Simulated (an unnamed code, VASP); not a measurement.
## Cross-check of PbO2 between VASP and the unnamed code

Aim: how closely do two programs agree when they are given the same cell, functional and k mesh? Of the first pair: The structure shown is the start of the unnamed-code relaxation below; VASP solves that cell, so the two are compared at the walk's first step.

Calculated with the unnamed code; plane waves, with VASP 6.6.1 beside it; PBEsol.

### Step 1. The starting structure

The cell holds 3 atoms: 1 Pb and 2 O. Its edges and angles: a = 3.223 Å, b = 3.223 Å, c = 28.700 Å, α = 90.0°, β = 90.0°, γ = 120.0°. It derives from PbO2. Vacuum lies along c.

### Step 2. The unnamed code: relaxation, PBEsol

The unnamed code runs on its default PAW (the set named soft_2) files.

The two programs are compared at the cell with which this relaxation starts, whose forces are those of its first step.

File input.yaml:

```yaml
crystal:
  lattice:
    - [3.2233501494, 0.0, 0.0]
    - [-1.6116750747, 2.7915031147, 0.0]
    - [0.0, 0.0, 28.7]
  atoms:
    - { symbol: Pb, position: [0.3333333333, 0.6666666667, 0.3484320557] }
    - { symbol: O, position: [0.6918866493, 0.3341559554, 0.3929794346] }
    - { symbol: O, position: [0.641446684, 0.3325107113, 0.3038846769] }
  periodic: [true, true, false]
kpoints:
  mp_grid: { grid: [18, 18, 1] }
hamiltonian:
  xc: pbesol
scf:
  occupations: { method: methfessel_paxton, width: 0.15 }
output:
  forces: true
  stress: true
  eigenvalues: true
  write_density: true
  write_potential: true
  elf: true
  volumetric_format: npy
relax:
  adjacent_minimum: "off"
  f_tol: 0.002
  max_steps: 120
  cell: { stress_2d_tol: 0.005 }
```

Command:

```bash
> dft run input.yaml --threads 8 --pin off --max-ram 14336MiB --backend cpu --events-out ev --progress --plain --runs-dir out
```

Numbers of over 12 decimals in the logs are rounded to 6 here.

The program printed:

```text
Engine: dft, aarch64-unknown-linux-gnu
Pseudopotentials: kind: paw
Pseudopotential: Pb, paw, valence charge 14, recommended cutoff 420 eV (normal), Pb.paw
Pseudopotential: O, paw, valence charge 6, recommended cutoff 420 eV (normal), O.paw
Functional definition: PBEsol
  exchange = pbesol_x
  correlation = pbesol_c
Crystal: 3 atoms, lattice volume = 258.242 Å³
Basis set: ecut = 420 eV, 5135 PW (Γ), exchange–correlation on 48×48×384 points (8 copies of the dense FFT grid, shifted against one another)
Bands: 17, of which v1, the nominal top of the filled ones, is band 13 counted from 1 (12 counted from 0)
Symmetry: 1 space group operations
Space group: P1 (ITA 1), of the structure as read, at distance tolerance 6.4e-5 Å
k-points: 164 of 324 (time reversal used)
Non-local potential: Pb, projectors of the file, l = 0: 2, l = 1: 2, l = 2: 2, l = 3: 2
Non-local potential: O, projectors of the file, l = 0: 2, l = 1: 2, l = 2: 1
PAW form: soft (Blöchl's): semilocal exchange-correlation on the pseudo side does not see the compensation charge
PAW frozen core: Pb, regenerated for the run's functional, and the local potential with it (the file was generated under x = pbe(κ = 0.804, μ = 0.219515), c = pbe(β = 0.066725))
PAW frozen core: O, regenerated for the run's functional, and the local potential with it (the file was generated under x = pbe(κ = 0.804, μ = 0.219515), c = pbe(β = 0.066725))
PAW one-centre angular grid: Pb, 590 points (default); XC on 64 Gauss nodes
PAW one-centre angular grid: O, 110 points (default); XC on 64 Gauss nodes
Initial density: superposition of atomic densities (neutral atoms: chi_scale 0, normalization atom), corrected by the library's trained network
Initial wavefunctions: pseudopotential atomic-orbital guess
Functional: x = pbesol(κ = 0.804, μ = 0.123457), c = pbesol(β = 0.046)
SCF iter   1: F=—  HF=-12872.706474 eV  |F-HF|=—  |Δ(HF+E_count)|=         —  Δρ=6.73e-3  dr2=8.66e-2  ethr=1.77e-3  ⟨swp⟩=13.4  Hψ=29172  notcnv=0
preconditioner: auto → LDOS  [metal: Δε(μ)=0.078 eV  Ē_g=16.051 eV  σ=0.150 eV  W_gap=0.38  n_scr=16 (ndim 8)  ℏωp=11.8 eV  f_vac=0.810  D(μ)=1.32/eV (n_scr^D=8)  β→1.0]
SCF iter   2: F=—  HF=-12872.702589 eV  |F-HF|=—  |Δ(HF+E_count)|=   3.89e-3  S|Δr|=    0.00e0  Δρ=6.89e-3  dr2=9.75e-2  ethr=3.33e-4  ⟨swp⟩=3.2  Hψ=8330  notcnv=0
SCF iter   3: F=—  HF=-12872.684094 eV  |F-HF|=—  |Δ(HF+E_count)|=   1.85e-2  S|Δr|=    0.00e0  Δρ=4.64e-4  dr2=5.61e-4  ethr=3.33e-4  ⟨swp⟩=3.5  Hψ=6510  notcnv=0  defer=4
SCF iter   4: F=—  HF=-12872.684318 eV  |F-HF|=—  |Δ(HF+E_count)|=   2.24e-4  S|Δr|=    0.00e0  Δρ=1.78e-4  dr2=5.55e-5  ethr=2.16e-6  ⟨swp⟩=3.9  Hψ=8717  notcnv=0
SCF iter   5: F=—  HF=-12872.684428 eV  |F-HF|=—  |Δ(HF+E_count)|=   1.10e-4  S|Δr|=    0.00e0  Δρ=5.60e-5  dr2=6.12e-6  ethr=2.14e-7  ⟨swp⟩=3.1  Hψ=6101  notcnv=0
SCF iter   6: F=—  HF=-12872.684441 eV  |F-HF|=—  |Δ(HF+E_count)|=   1.26e-5  S|Δr|=    0.00e0  Δρ=1.21e-5  dr2=2.25e-7  ethr=2.36e-8  ⟨swp⟩=3.7  Hψ=6366  notcnv=0
iter 7 did not close the SCF: its close was put off until two iterations running show no level that it waits for move by more than its bar (scf_convergence_deferred on its scf_iter line)
SCF iter   7: F=-12872.684442 eV  HF=-12872.684442 eV  |F-HF|=2.08e-7  |Δ(HF+E_count)|=   1.10e-6  S|Δr|=    0.00e0  Δρ=2.46e-6  dr2=1.52e-8  ethr=3.85e-10  ⟨swp⟩=25.6  Hψ=39341  notcnv=0
iter 8 did not close the SCF: its close was put off until two iterations running show no level that it waits for move by more than its bar (scf_convergence_deferred on its scf_iter line)
SCF iter   8: F=-12872.684442 eV  HF=-12872.684442 eV  |F-HF|=3.30e-8  |Δ(HF+E_count)|=   1.76e-7  S|Δr|=    0.00e0  Δρ=1.73e-6  dr2=7.30e-9  ethr=5.86e-11  ⟨swp⟩=13.9  Hψ=28094  notcnv=0
SCF iter   9: F=-12872.684442 eV  HF=-12872.684442 eV  |F-HF|=5.61e-8  |Δ(HF+E_count)|=   1.89e-8  S|Δr|=    0.00e0  Δρ=3.57e-7  dr2=4.29e-10  ethr=2.81e-11  ⟨swp⟩=12.4  Hψ=27790  notcnv=0
SCF 1 converged in 9 iterations: F = -12872.684442 eV  dr2 = 4.29e-10
  greatest PAW one-centre occupation: 0.985 electrons in one spin orbital (limit 2), on the Pb atom at site 0 (counted from 0), in its partial waves of l = 2
relax step   1: F+E_penalty+E_count = -12872.68444203 eV  Δ(F+E_penalty+E_count) = +0.000e0 eV  max|allowed force component| = 6.993e-2 eV/Å  Δτ_max = 0.0000 Å  P = +0.222 N/m  Ω = 258.242 Å³  fix = [c, alpha, beta]  reactions: c +0.000 N/m; alpha +0.000, beta +0.000 N/m/rad  (9 SCF iters, dr2 threshold 1.00e-7 eV, accepted)
[...]
relax step  25: F+E_penalty+E_count = -12873.78451208 eV  Δ(F+E_penalty+E_count) = +4.217e-5 eV  max|allowed force component| = 6.370e-5 eV/Å  Δτ_max = 0.0002 Å  P = +0.001 N/m  Ω = 281.884 Å³  energy of the carried Pulay correction = -4.395e-5 eV  fix = [c, alpha, beta]  reactions: c +0.000 N/m; alpha -0.000, beta +0.000 N/m/rad  (6 SCF iters, dr2 threshold 6.39e-10 eV, accepted)
[...]
relax step  26: F+E_penalty+E_count = -12873.78457565 eV  Δ(F+E_penalty+E_count) = -6.357e-5 eV  max|allowed force component| = 6.865e-5 eV/Å  Δτ_max = 0.0000 Å  P = +0.001 N/m  Ω = 281.884 Å³  fix = [c, alpha, beta]  reactions: c +0.000 N/m; alpha -0.000, beta +0.000 N/m/rad  stress off target by 1.11e-3 N/m on what of the cell is left free  SCF on the basis re-selected at this cell (its energy is not comparable with the rows above)  (8 SCF iters)
basis re-selected at this cell: Δ(F+E_penalty+E_count) = -6.357e-5 eV, ΔP = +0.000 N/m vs the last step (what re-selecting the basis moved, of the pressure what is left beyond the Pulay correction that the steps carried, after the strain that the cell walked since its last selection, with what the two solves' SCF thresholds leave and, on support functions, any second-order correction that the steps lacked; it is no m [...]
WARN: The output density's exchange-correlation potential varies sharply where the density is thin. Do not read a vacuum level from v_tot or v_xc, or from such a field of the output density. On a cell that repeats whose density bears no net charge and no dipole along the vacuum's axis use v_es (v_loc + v_h of the components); under efield.dipole_correction with no amplitude use v_es + v_field, which holds any externa [...]
SCF converged after 8 iterations
Stability not checked: this state was not tested for a lower state beside it, because cold or Methfessel-Paxton smearing, or corrected tetrahedra, fill the levels in a way that the test cannot read (fill_not_monotonic; see scf.lower_state_search)
Free energy (F): -12873.784576 eV
Harris-Foulkes:  -12873.784576 eV  (|F-HF|=9.09e-12)
Internal energy: -12873.784576 eV  (E = F + TS)
E sigma→0 (E₀):  -12873.784576 eV
Fermi energy:    -7.407419 eV
Step filling:    the computed levels leave a gap of 1.4302 eV = 9.5 smearing widths at the electron count; against every level under it full and every level over it empty, smearing changes F+E_penalty+E_count by +2.44e-10 meV and its σ→0 estimate by -2.62e-9 meV
--- Per-component energies (eV) ---
  E_band       = -451.486232
  E_kinetic    = 638.185861
  E_local      = -40073.264293  (includes V_loc(G=0)·N_el)
  E_nonlocal   = 453.830303
  E_hartree    = 19633.473545
  E_xc         = -359.752351
  E_vxc        = -313.901284  (∫ρ·V_xc dr)
  E_paw        = -10570.685773  (= ΣΔE_a)
  E_vpaw       = -423.288594  (= ΣTr[D̂ρ^β])
  E_aug_tail   = 0.004689  (compensation charges beyond the density's cutoff)
  E_ewald      = 17404.290751
  E_core_change = 0.132692  (= ΣΔE_core)
  E_smearing   = 0.000000  (= −TS)
  E_closure    = -0.000000  (closes the sum)
  Σ components = -12873.784576   (vs F -12873.784576, Δ=0.00e0)
--- Forces (eV/Å), atoms counted from 1 ---
  atom   1  Pb     0.00003620     0.00000610     0.00006869
  atom   2  O     -0.00004023    -0.00002124    -0.00001886
  atom   3  O      0.00000403     0.00001514    -0.00004971
  max |Σ_I F_I| component: 1.14e-7 eV/Å
--- 2D stress c σ (N/m, compression-positive) ---
        0.001086       0.000082      -0.000000
        0.000082       0.000842       0.000000
       -0.000000       0.000000       0.000000
  P = ½ c Tr σ = 0.0010 N/m
--- Band table (eV; the first three rows and the last of 164) ---
  k-point 0: bands = [... 9 lower, -9.3775, -8.7585, -8.4622, -8.4621, -6.7250, -2.9275, -0.2327, -0.1432]
  k-point 1: bands = [... 9 lower, -9.4228, -8.7962, -8.4854, -8.4580, -6.6052, -2.8136, -0.1959, -0.0873]
  k-point 2: bands = [... 9 lower, -9.5531, -8.8994, -8.5158, -8.4452, -6.2920, -2.5087, -0.0987, 0.0806]
  k-point 163: bands = [... 9 lower, -10.8144, -9.3319, -8.2865, -8.1823, -4.6729, -1.3633, 1.2880, 2.9279]
--- Relaxed structure (23 steps of the walk, 21 accepted, 3 SCFs on fresh bases) ---
  F+E_penalty+E_count = -12873.78457565 eV   max|allowed force component| = 6.865e-5 eV/Å   (the final SCF, on the basis selected at the relaxed cell)
  cell:  # Å, volume = 281.8837 Å³
    - [3.367656, -4.8657284147167404e-6, 0]
    - [-1.683832, 2.916492, 0]
    - [0, 0, 28.7]
  atoms:
    - { symbol: Pb, position: [0.555555, 0.777778, 0.348432] }
    - { symbol: O, position: [0.888891, 0.444445, 0.385138] }
    - { symbol: O, position: [0.222221, 0.111110, 0.311727] }
```

Elapsed: 6.6 min, on 8 threads of Arm Neoverse V1, shared host.

### Step 3. VASP: single point, PBEsol, start cell, pair 1

The same cell, functional, mesh and smearing now go to VASP, with its own data sets.

Lines of VASP's logs that name or quote its potential files are left out.

File INCAR:

```
SYSTEM = PbO2
PREC = Accurate
ENCUT = 520
EDIFF = 1E-06
NELM = 120
ISMEAR = 1
SIGMA = 0.15
LREAL = .FALSE.
ALGO = Normal
GGA = PS
NBANDS = 19
LORBIT = 11
LWAVE = .FALSE.
LCHARG = .FALSE.
ISIF = 2
LDIPOL = .TRUE.
IDIPOL = 3
DIPOL = 0.5 0.5 0.348
LVHAR = .TRUE.
LASPH = .TRUE.
GGA_COMPAT = .FALSE.
EFERMI = MIDGAP
NELMDL = -8
KPAR = 2
```

File POSCAR:

```
PbO2
1.0
    3.2233500000      0.0000000000      0.0000000000
   -1.6116750000      2.7915030000      0.0000000000
    0.0000000000      0.0000000000     28.7000000000
Pb O
1 2
Direct
    0.3333333333      0.6666666667      0.3484320557
    0.6918865765      0.3341558293      0.3929794425
    0.6414467569      0.3325108374      0.3038846690
```

File KPOINTS:

```
Automatic mesh
0
Gamma
18 18 1
0 0 0
```

The projector-augmented-wave data sets are Pb_d and O (PBE family, release 64).

Command:

```bash
> mpirun -np 2 vasp_std
```

The program printed:

```text
[banner, memory and clock lines left out]
running    2 mpi-ranks, on    1 nodes
 distrk:  each k-point on    1 cores,    2 groups
 distr:  one band on    1 cores,    1 groups

 POSCAR found type information on POSCAR PbO
 POSCAR found :  2 types and       3 ions
|                                                                             |
|               ----> ADVICE to this user running VASP <----                  |
|                                                                             |
|     You enforced a specific xc type in the INCAR file but a different       |
|     [... a line on the potential file left out ...]
|     I HOPE YOU KNOW WHAT YOU ARE DOING!                                     |
|                                                                             |

 LDA part: xc-table for (Slater+PW92), standard interpolation
 POSCAR, INCAR and KPOINTS ok, starting setup
 FFT: planning ... GRIDC
 FFT: planning ... GRID_SOFT
 FFT: planning ... GRID
 WAVECAR not read
 entering main loop
       N       E                     dE             d eps       ncg     rms          rms(c)
DAV:   1     0.275189938360E+03    0.27519E+03   -0.10761E+04  6632   0.106E+03
DAV:   2     0.200734900571E+02   -0.25512E+03   -0.24683E+03  8596   0.294E+02
DAV:   3    -0.166207773542E+02   -0.36694E+02   -0.36124E+02  7677   0.132E+02
DAV:   4    -0.179226225273E+02   -0.13018E+01   -0.13012E+01  8740   0.348E+01
DAV:   5    -0.179431006619E+02   -0.20478E-01   -0.24970E-01  7999   0.448E+00
DAV:   6    -0.179441047101E+02   -0.10040E-02   -0.10040E-02  9236   0.972E-01
DAV:   7    -0.179441359833E+02   -0.31273E-04   -0.31274E-04  8589   0.114E-01
DAV:   8    -0.179441367271E+02   -0.74380E-06   -0.74372E-06  8109   0.157E-02    0.838E+00
DAV:   9    -0.156738122970E+02    0.22703E+01   -0.12611E+01  9943   0.439E+01    0.338E+00
DAV:  10    -0.156141880026E+02    0.59624E-01   -0.72936E-01  6673   0.891E+00    0.190E+00
DAV:  11    -0.155896354107E+02    0.24553E-01   -0.29856E-01  8578   0.463E+00    0.716E-01
DAV:  12    -0.155807025449E+02    0.89329E-02   -0.33737E-02  9646   0.230E+00    0.198E-01
DAV:  13    -0.155814401738E+02   -0.73763E-03   -0.66324E-03  7687   0.567E-01    0.695E-02
DAV:  14    -0.155815016177E+02   -0.61444E-04   -0.50703E-04  9236   0.163E-01    0.468E-02
DAV:  15    -0.155815101537E+02   -0.85360E-05   -0.17236E-04  7908   0.742E-02    0.257E-02
DAV:  16    -0.155815832778E+02   -0.73124E-04   -0.51944E-05  8162   0.547E-02    0.778E-03
DAV:  17    -0.155816321541E+02   -0.48876E-04   -0.64420E-06  8449   0.163E-02    0.328E-03
DAV:  18    -0.155817202511E+02   -0.88097E-04   -0.11676E-05  8068   0.153E-02    0.363E-03
DAV:  19    -0.155817555032E+02   -0.35252E-04   -0.24913E-06  7561   0.563E-03    0.316E-03
DAV:  20    -0.155817773617E+02   -0.21858E-04   -0.21950E-06  6806   0.142E-02    0.888E-04
DAV:  21    -0.155817809778E+02   -0.36161E-05   -0.18422E-07  7328   0.418E-03    0.254E-04
DAV:  22    -0.155817821508E+02   -0.11730E-05   -0.21862E-08  6099   0.993E-04    0.153E-04
DAV:  23    -0.155817830112E+02   -0.86044E-06   -0.23555E-08  6545   0.127E-03
   1 F= -.15581783E+02 E0= -.15583844E+02  d E =0.618391E-02
```

(Part 1 of 2 ends here.)

[Lines on the potential files, build, host, timing and source positions are cut from VASP's logs without a mark.]

[Logs are printed without paths, hosts, clocks, repeated set-up lines and the standing remarks that a program may print on its own settings, such as how far it seeks lower states.]

[Hosts, paths, dates, database ids (printed as entryN), source tags and the programs' standing remarks are cut or masked in the printed files.]

[VASP runs that did not converge can be left out without a line of their own.]
